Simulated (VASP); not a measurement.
Level of theory: PBE GGA with spin-orbit coupling, VASP's PBE PAW potentials (set 64) (plane waves; VASP).

The input files of a VASP run:

INCAR:
```
LREAL = F   ! projection in real space or not
LCHARG = F
PREC = Accurate
ISMEAR = 1
ISIF = 2   ! forces and stress, cell fixed
SYSTEM = Li
LASPH = T   ! aspherical one-centre terms
EDIFF = 1E-6   ! SCF stop (eV)
ENCUT = 520
LWAVE = F
LSORBIT = T
ALGO = Normal
SIGMA = 0.1   ! width (eV)
MAGMOM = 3*0
GGA = PE
GGA_COMPAT = F
NELM = 100   ! most electronic steps
```

POSCAR:
```
Li
1
   -1.7454010000     1.7414060000     1.7238140000
    1.7454010000    -1.7414060000     1.7238140000
    1.7454010000     1.7414060000    -1.7238140000
Li
1
Direct
  0.0000000000   0.0000000000   0.0000000000
```

File KPOINTS:
```
Automatic mesh
0
Gamma
13 13 13
0 0 0
```

POTCAR, in this order: Li_sv (PBE.64 set). Program: vasp_ncl.

Output of the run:

File OSZICAR:
```
       N       E                     dE             d eps       ncg     rms          rms(c)
DAV:   1     0.544054189663E+01    0.54405E+01   -0.11892E+03  6860   0.543E+02
DAV:   2    -0.116182437819E+01   -0.66024E+01   -0.63227E+01  9274   0.972E+01
DAV:   3    -0.188537208692E+01   -0.72355E+00   -0.71510E+00 10854   0.219E+01
DAV:   4    -0.190615785637E+01   -0.20786E-01   -0.20774E-01  8940   0.335E+00
DAV:   5    -0.190636452874E+01   -0.20667E-03   -0.20666E-03  8804   0.351E-01    0.234E-01
DAV:   6    -0.190521503451E+01    0.11495E-02   -0.30987E-04 11498   0.119E-01    0.132E-01
DAV:   7    -0.190465971866E+01    0.55532E-03   -0.66664E-04 12684   0.166E-01    0.278E-02
DAV:   8    -0.190465927956E+01    0.43910E-06   -0.11386E-05  7734   0.415E-02    0.125E-03
DAV:   9    -0.190465750726E+01    0.17723E-05   -0.68223E-07  6752   0.116E-02    0.415E-04
DAV:  10    -0.190465683283E+01    0.67443E-06   -0.36082E-08  3996   0.290E-03
   1 F= -.19046568E+01 E0= -.19046712E+01  d E =0.432233E-04  mag=    -0.0000    -0.0000    -0.0000
```

File OUTCAR:
```
------------------------ aborting loop because EDIFF is reached ----------------------------------------
  FORCE on cell =-STRESS in cart. coord.  units (eV):
  Direction    XX          YY          ZZ          XY          YZ          ZX
  --------------------------------------------------------------------------------------
  Total       -0.0736652     -0.0726020     -0.0645979      0.0000000      0.0000000      0.0000000
  in kB       -5.6315443     -5.5502640     -4.9383648      0.0000000      0.0000000      0.0000000
  external PRESSURE =      -5.3733910 kB  Pullay stress =       0.0000000 kB
  volume of cell :       20.96
      direct lattice vectors                 reciprocal lattice vectors
    -1.745401000  1.741406000  1.723814000     0.000000000  0.287124312  0.290054495
     1.745401000 -1.741406000  1.723814000     0.286467121  0.000000000  0.290054495
     1.745401000  1.741406000 -1.723814000     0.286467121  0.287124312  0.000000000
 POSITION                                       TOTAL-FORCE (eV/Angst)
 -----------------------------------------------------------------------------------
      0.00000      0.00000      0.00000         0.000000      0.000000      0.000000
 -----------------------------------------------------------------------------------
    total drift:                                0.000000     -0.000000      0.000000
  FREE ENERGIE OF THE ION-ELECTRON SYSTEM (eV)
  ---------------------------------------------------
  free  energy   TOTEN  =        -1.9046568328 eV

  energy  without entropy=       -1.9047000561  energy(sigma->0) =       -1.90467124

 Ion:    1  E_soc:     -0.0000000
```
(Selected blocks of OUTCAR.)

### OUTCAR
```
 val. band max:        0.5895025165   @ k =  -0.3846  -0.1538   0.0769

 cond. band min:       0.6151951463   @ k =  -0.3077   0.3077   0.3077


 Fermi energy:         0.5945865674

 k-point     1 :       0.0000    0.0000    0.0000
  band No.  band energies     occupation
      1     -46.0535      1.00000
      2     -46.0535      1.00000
      3      -2.9828      1.00000
      4      -2.9828      1.00000
      5      14.7651      0.00000
      6      14.7651      0.00000
      7      14.7760      0.00000
      8      14.7760      0.00000
      9      14.8347      0.00000
     10      14.8347      0.00000

 k-point     2 :       0.0769   -0.0000    0.0000
  band No.  band energies     occupation
      1     -46.0526      1.00000
      2     -46.0526      1.00000
      3      -2.8719      1.00000
      4      -2.8719      1.00000
      5      14.0950      0.00000
      6      14.0950      0.00000
      7      14.2300      0.00000
      8      14.2300      0.00000
      9      14.6000      0.00000
     10      14.6001      0.00000

 k-point     3 :       0.1538   -0.0000    0.0000
  band No.  band energies     occupation
      1     -46.0499      1.00000
      2     -46.0499      1.00000
      3      -2.5381      1.00000
      4      -2.5381      1.00000
      5      12.0979      0.00000
      6      12.0979      0.00000
      7      13.2069      0.00000
      8      13.2069      0.00000
      9      14.0526      0.00000
     10      14.0526      0.00000

 k-point     4 :       0.2308   -0.0000    0.0000
  band No.  band energies     occupation
      1     -46.0460      1.00000
      2     -46.0460      1.00000
      3      -1.9822      1.00000
      4      -1.9822      1.00000
      5       9.6852      0.00000
      6       9.6852      0.00000
      7      12.2234      0.00000
      8      12.2234      0.00000
      9      13.3678      0.00000
     10      13.3678      0.00000

 k-point     5 :       0.3077   -0.0000    0.0000
...
```

The compound is Li in the bcc structure. The cell was not relaxed at this level, and it is slightly strained from cubic to body-centred orthorhombic. The run is one of a series of settings (GGA_COMPAT = .FALSE., LSORBIT = .TRUE., MAGMOM = 0 0 0, program vasp_ncl against the base run), some of them coarse on purpose.
